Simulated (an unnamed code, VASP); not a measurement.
## AlP: VASP beside the unnamed code

One calculation is typed for both programs; each brings its own data sets. How far apart do they land? The cell is taken from a series of runs on this material, whose earlier steps may have relaxed, scaled, displaced or heated it; both programs get it as it stands.

Calculated with the unnamed code; plane waves, with VASP 6.6.1 beside it; HSE06.

### Step 1. The structure

Symmetry: F-43m, No. 216, cubic system. Conventional cell: a = 5.470 Å, b = 5.470 Å, c = 5.470 Å, α = 90.00°, β = 90.00°, γ = 90.00°. Nearest to P lie 4 Al at 2.37 Å. Nearest to Al lie 4 P at 2.37 Å. Farther neighbours are not listed.

### Step 2. The unnamed code: single point, HSE06

The unnamed code runs on its PAW soft_1 files.

A single point takes one fixed geometry, so differences don't come from the geometry; what else differs is listed under the comparison.

input.yaml

```yaml
crystal:
  lattice:
    - [3.868015, 0.0, 0.0]
    - [-1.9340075, 3.3497992522, 0.0]
    - [0.0, 0.0, 9.474663]
  atoms:
    - { symbol: P, position: [0.0, 0.0, 0.75] }
    - { symbol: P, position: [0.3333333333, 0.6666666667, 0.0833333333] }
    - { symbol: P, position: [0.6666666667, 0.3333333333, 0.4166666667] }
    - { symbol: Al, position: [0.0, 0.0, 0.0] }
    - { symbol: Al, position: [0.3333333333, 0.6666666667, 0.3333333333] }
    - { symbol: Al, position: [0.6666666667, 0.3333333333, 0.6666666667] }
kpoints:
  mp_grid: { grid: [6, 6, 2] }
scf:
  occupations: { method: fermi_dirac, width: 0.02 }
hamiltonian:
  xc: hse06
  pseudopotentials: { kind: paw, paw: { folder: soft_1 } }
basis:
  ecutwfc: 600
output:
  forces: true
  stress: true
```

Launch:

```console
$ dft run input.yaml --threads 8 --pin off --max-ram 18432MiB --backend cpu --events-out ev --progress --plain --runs-dir out
```

Numbers of over 12 decimals in the logs are rounded to 6 here.

The program printed:

```text
Warning: output.stress: scf.convergence.dr2_threshold = 1e-7 eV (the SCF's general default) is looser than the 6e-10 eV advised for a printed stress (1e-10 eV for each atom of the cell: 6). What an SCF threshold leaves in a stress goes as its square root, and in the free energy as the threshold itself, and one threshold admits the most on a small cell: [figures from the program's tests cut] Set scf.convergence.dr2_threshold to 6e-10 eV or tighter. The threshold is an SCF's pass mark: one that does not reach it within its budget of iterations ends unconverged, or closes short of it on a stop that the run arms, and scf.convergence.dr2_threshold's page says what that costs each kind of run
Warning: output.stress: scf.exx.energy_threshold = 1e-6 eV is looser than the 6e-8 eV advised for a stress under a hybrid functional (1e-8 eV for each atom of the cell: 6). Every SCF of the exchange loop can meet its threshold on dr2 while the loop round them stops early: no threshold on dr2 bounds what that leaves in the stress. Set scf.exx.energy_threshold to 6e-8 eV or tighter. The threshold is the loop's pass mark: a loop that does not reach it within its budget of cycles ends unconverged, and scf.exx.energy_threshold's page has the law
Engine: dft, aarch64-unknown-linux-gnu
Pseudopotentials: kind: paw
Pseudopotential: P, paw, valence charge 5, recommended cutoff 420 eV (normal), soft_1/P.paw
Pseudopotential: Al, paw, valence charge 3, recommended cutoff 420 eV (normal), soft_1/Al.paw
Functional definition: HSE06
  parameter a = 0.25
  parameter omega = 0.11/bohr
  exchange = pbe_x - a*pbe_x_sr(omega) + a*exact_x_sr(omega)
  correlation = pbe_c
Crystal: 6 atoms, lattice volume = 122.764 Å³
Basis set: ecut = 600 eV, 4087 PW (Γ), exchange–correlation on 64×64×160 points (8 copies of the dense FFT grid, shifted against one another)
Bands: 18, of which v1, the nominal top of the filled ones, is band 12 counted from 1 (11 counted from 0)
Symmetry: 18 space group operations
Space group: F-43m (ITA 216), of the structure as read, at distance tolerance 5.0e-5 Å
k-points: 14 of 72 (time reversal used)
Non-local potential: P, projectors of the file, l = 0: 2, l = 1: 2, l = 2: 1
Non-local potential: Al, projectors of the file, l = 0: 2, l = 1: 2, l = 2: 1
PAW form: soft (Blöchl's): semilocal exchange-correlation on the pseudo side does not see the compensation charge
PAW frozen core: P, regenerated for the run's functional, and the local potential with it (the file was generated under x = pbe(κ = 0.804, μ = 0.219515), c = pbe(β = 0.066725))
PAW frozen core: Al, regenerated for the run's functional, and the local potential with it (the file was generated under x = pbe(κ = 0.804, μ = 0.219515), c = pbe(β = 0.066725))
PAW one-centre angular grid: P, 110 points (default); XC on 64 Gauss nodes
PAW one-centre angular grid: Al, 110 points (default); XC on 64 Gauss nodes
Initial density: superposition of atomic densities (chi_scale 0.1, normalization cell, long waves kept (reshape's long-wave potential 0.00 eV rms))
Initial wavefunctions: pseudopotential atomic-orbital guess
Functional: x = pbe(κ = 0.804, μ = 0.219515), c = pbe(β = 0.066725), warm-up for x = pbe(κ = 0.804, μ = 0.219515) + 0.25 (exact − pbe) at short range (hse, ω = 0.207870 Å⁻¹), c = pbe(β = 0.066725); HSE06 as pw.x's `hse` composes it (authors' and Libxc's form: `xc: wpbeh`)
SCF iter   1: F=—  HF=-3884.075713 eV  |F-HF|=—  |Δ(HF+E_count)|=         —  Δρ=4.43e-2  dr2=3.14e0  ethr=1.00e-1  ⟨swp⟩=4.9  Hψ=958  notcnv=0
preconditioner: auto → none  [insulator: Δε(μ)=2.151 eV  Ē_g=8.789 eV  σ=0.020 eV  W_gap=1.00  n_scr=24 (ndim 8)  ℏωp=16.4 eV  f_vac=0.000  D(μ)=0.00/eV (n_scr^D=0)]
iter 2 solved again at ethr=1.23e-3 eV; its pass at ethr=1.31e-2 eV (dr2=2.96e-1 eV) is discarded
SCF iter   2: F=—  HF=-3883.336147 eV  |F-HF|=—  |Δ(HF+E_count)|=   7.40e-1  Δρ=1.87e-2  dr2=3.01e-1  ethr=1.23e-3  ⟨swp⟩=4.1  Hψ=1229  notcnv=0  defer=6
SCF iter   3: F=—  HF=-3883.294325 eV  |F-HF|=—  |Δ(HF+E_count)|=   4.18e-2  Δρ=6.18e-3  dr2=3.42e-2  ethr=1.23e-3  ⟨swp⟩=2.1  Hψ=505  notcnv=0
SCF iter   4: F=—  HF=-3883.292502 eV  |F-HF|=—  |Δ(HF+E_count)|=   1.82e-3  Δρ=5.13e-4  dr2=4.21e-4  ethr=1.42e-4  ⟨swp⟩=3.9  Hψ=569  notcnv=0  defer=11
SCF iter   5: F=-3883.292703 eV  HF=-3883.292709 eV  |F-HF|=6.06e-6  |Δ(HF+E_count)|=   2.06e-4  Δρ=1.17e-4  dr2=1.48e-5  ethr=1.76e-6  ⟨swp⟩=5.3  Hψ=862  notcnv=0  defer=3
SCF 1 stopped early in 5 iterations: F = -3883.292703 eV  dr2 = 1.48e-5
  greatest PAW one-centre occupation: 0.773 electrons in one spin orbital (limit 2), on the P atom at site 2 (counted from 0), in its partial waves of l = 0
Initial density: handed on by an earlier stage of this run
Initial wavefunctions: those handed on with the density
Functional: x = pbe(κ = 0.804, μ = 0.219515) + 0.25 (exact − pbe) at short range (hse, ω = 0.207870 Å⁻¹), c = pbe(β = 0.066725); HSE06 as pw.x's `hse` composes it (authors' and Libxc's form: `xc: wpbeh`)
Exchange kernel: α = 0.2500, screened, ω = 0.2079 Å⁻¹, Wigner–Seitz truncation, v(0) = 1045.7504 eV·Å³, q-mesh 6×6×2, nearest image of the exchange supercell L = 18.95 Å, pair-density grid 24×24×45, without the augmentation charges, whose exchange is taken in its separable form by FFT convolution over the k-point mesh (sized by the pseudopotential files, 27×27×80 at the most), smooth part of the exact exchange by density-matrix convolution
Frozen-core exchange: fock
SCF iter   1: F=—  HF=-3886.344803 eV  |F-HF|=—  |Δ(HF+E_count)|=         —  Δρ=2.50e-3  dr2=6.72e-3  ethr=6.17e-7  ⟨swp⟩=9.9  Hψ=1599  notcnv=0
preconditioner: auto → none  [insulator: Δε(μ)=2.241 eV  Ē_g=9.804 eV  σ=0.020 eV  W_gap=1.00  n_scr=24 (ndim 8)  ℏωp=16.4 eV  f_vac=0.000  D(μ)=0.00/eV (n_scr^D=0)]
SCF iter   2: F=—  HF=-3886.341551 eV  |F-HF|=—  |Δ(HF+E_count)|=   3.25e-3  Δρ=8.24e-4  dr2=1.62e-3  ethr=6.17e-7  ⟨swp⟩=4.8  Hψ=928  notcnv=0
SCF iter   3: F=—  HF=-3886.348487 eV  |F-HF|=—  |Δ(HF+E_count)|=   6.94e-3  Δρ=4.28e-4  dr2=1.84e-4  ethr=6.17e-7  ⟨swp⟩=4.9  Hψ=945  notcnv=0  defer=1
SCF iter   4: F=—  HF=-3886.348408 eV  |F-HF|=—  |Δ(HF+E_count)|=   7.89e-5  Δρ=1.14e-4  dr2=4.57e-5  ethr=6.17e-7  ⟨swp⟩=2.0  Hψ=421  notcnv=0
SCF iter   5: F=—  HF=-3886.348602 eV  |F-HF|=—  |Δ(HF+E_count)|=   1.94e-4  Δρ=9.67e-5  dr2=1.95e-5  ethr=8.49e-8  ⟨swp⟩=4.1  Hψ=683  notcnv=0
SCF iter   6: F=-3886.348595 eV  HF=-3886.348595 eV  |F-HF|=1.75e-7  |Δ(HF+E_count)|=   7.13e-6  Δρ=1.16e-5  dr2=1.18e-6  ethr=7.73e-8  ⟨swp⟩=3.0  Hψ=490  notcnv=0
SCF 2 stopped early in 6 iterations: F = -3886.348595 eV  dr2 = 1.18e-6
  Residual-converged pass: ⟨swp⟩=4.6  Hψ=780  notcnv=0  max |occ|·‖R‖ = 6.5e-6 eV (tolerance 6.7e-6 eV)  dr2=1.03e-6  dr2_onsite=3.32e-9  max |Δocc| = 0.0e0
  greatest PAW one-centre occupation: 0.767 electrons in one spin orbital (limit 2), on the P atom at site 2 (counted from 0), in its partial waves of l = 0
hybrid outer 1: dexx = +8.577e-3 eV, tail = 3.02e-6 eV
Exchange kernel: α = 0.2500, screened, ω = 0.2079 Å⁻¹, Wigner–Seitz truncation, v(0) = 1045.7504 eV·Å³, q-mesh 6×6×2, nearest image of the exchange supercell L = 18.95 Å, pair-density grid 24×24×45, without the augmentation charges, whose exchange is taken in its separable form by FFT convolution over the k-point mesh (sized by the pseudopotential files, 27×27×80 at the most), smooth part of the exact exchange by density-matrix convolution
Frozen-core exchange: fock
SCF iter   1: F=—  HF=-3886.348543 eV  |F-HF|=—  |Δ(HF+E_count)|=         —  Δρ=8.75e-6  dr2=1.05e-7  ethr=6.29e-8  ⟨swp⟩=6.9  Hψ=801  notcnv=0
preconditioner: auto → none  [insulator: Δε(μ)=2.276 eV  Ē_g=9.813 eV  σ=0.020 eV  W_gap=1.00  n_scr=24 (ndim 8)  ℏωp=16.4 eV  f_vac=0.000  D(μ)=0.00/eV (n_scr^D=0)]
SCF iter   2: F=—  HF=-3886.348543 eV  |F-HF|=—  |Δ(HF+E_count)|=   1.55e-8  Δρ=2.34e-6  dr2=5.73e-9  ethr=3.60e-10  ⟨swp⟩=3.4  Hψ=576  notcnv=0
SCF iter   3: F=-3886.348543 eV  HF=-3886.348543 eV  |F-HF|=6.47e-10  |Δ(HF+E_count)|=   4.31e-8  Δρ=9.73e-7  dr2=1.48e-9  ethr=6.98e-12  ⟨swp⟩=5.3  Hψ=914  notcnv=0  defer=1
SCF 3 converged in 3 iterations: F = -3886.348543 eV  dr2 = 1.48e-9
  Residual-converged pass: ⟨swp⟩=3.1  Hψ=541  notcnv=0  max |occ|·‖R‖ = 7.2e-7 eV (tolerance 7.7e-7 eV)  dr2=1.48e-9  dr2_onsite=1.31e-11  max |Δocc| = 0.0e0
hybrid outer 2: dexx = +5.585e-8 eV, tail = 3.17e-9 eV, Δε = 2.47e-4 eV (about 8.70e-6 eV left of the loop's levels), ΔF = 2.50e-5 eV/Å (tail 9.85e-5)
hybrid SCF converged: 2 outer / 9 inner (+5 warm-up), last move |dexx| = 5.58e-8 eV, tail = 3.17e-9 eV
Stability not checked: this state was not tested for a lower state beside it, because the functional holds exact exchange (a hybrid, or Hartree-Fock), whose exchange loop this test does not read (fock_operator; see scf.lower_state_search)
Free energy (F): -3886.348543 eV
Frozen-core exchange: fock
Harris-Foulkes:  -3886.348543 eV  (|F-HF|=6.47e-10)
Internal energy: -3886.348543 eV  (E = F + TS)
E sigma→0 (E₀):  -3886.348543 eV
Fermi energy:    5.644315 eV
--- Per-component energies (eV) ---
  E_band       = -8.864968
  E_kinetic    = 277.120454
  E_local      = -234.985765  (includes V_loc(G=0)·N_el)
  E_nonlocal   = 124.880089
  E_hartree    = 75.811616
  E_xc         = -270.993432
  E_vxc        = -222.104226  (∫ρ·V_xc dr)
  E_exx        = -35.576807  (= α·E_x^exact, valence–valence)
  E_paw        = -3111.724014  (= ΣΔE_a)
  E_vpaw       = -34.245113  (= ΣTr[D̂ρ^β])
  E_aug_tail   = 0.000004  (compensation charges beyond the density's cutoff)
  E_ewald      = -710.519186
  E_core_change = -0.361501  (= ΣΔE_core)
  E_smearing   = -0.000000  (= −TS)
  E_closure    = 0.000000  (closes the sum)
  Σ components = -3886.348543   (vs F -3886.348543, Δ=4.55e-13)
--- Forces (eV/Å), atoms counted from 1 ---
  atom   1  P     -0.00000000     0.00000000    -0.00059229
  atom   2  P      0.00000000     0.00000000    -0.00059229
  atom   3  P     -0.00000000     0.00000000    -0.00059229
  atom   4  Al    -0.00000000    -0.00000000     0.00059289
  atom   5  Al    -0.00000000    -0.00000000     0.00059289
  atom   6  Al     0.00000000    -0.00000000     0.00059289
  max |Σ_I F_I| component: 1.80e-6 eV/Å
--- Stress (GPa, compression-positive) ---
        0.279736       0.000000       0.000000
       -0.000000       0.279736       0.000000
       -0.000000       0.000000       0.180790
  P = ⅓ Tr σ = 0.2468 GPa (2.468 kbar)
--- Band table (eV; the first three rows and the last of 14) ---
  k-point 0: bands = [... 8 lower, 3.8389, 4.5052, 4.5052, 4.5071, 8.4092, 8.4092, 8.7023]
  k-point 1: bands = [... 8 lower, 4.2461, 4.2461, 4.2461, 4.2461, 8.1548, 9.0258, 9.0258]
  k-point 2: bands = [... 8 lower, 3.1706, 3.8090, 4.1034, 4.2597, 8.6744, 9.2630, 9.3776]
  k-point 13: bands = [... 8 lower, 1.1235, 2.3783, 2.3783, 2.3783, 9.3864, 9.3864, 9.3864]
  guard bands above this table: 3 of the run's 18 bands. The solve was not asked for them (output.publish_guard_bands: true or output.eigenvalues: true publishes all)
```

Together with a second run for the bands (not shown), it took 15 min on 8 threads of Arm Neoverse N1, shared host.

The run ends at a pressure of 0.25 GPa, with forces up to 5.9e-4 eV/Å.

(Continued in part 2 of 2.)

[Lines on the potential files, build, host, timing and source positions are cut from VASP's logs without a mark.]

[Logs are printed without paths, hosts, clocks, repeated set-up lines and the standing remarks that a program may print on its own settings, such as how far it seeks lower states.]

[Hosts, paths, dates, database ids (printed as entryN), source tags and the programs' standing remarks are cut or masked in the printed files.]

[VASP runs that did not converge can be left out without a line of their own.]
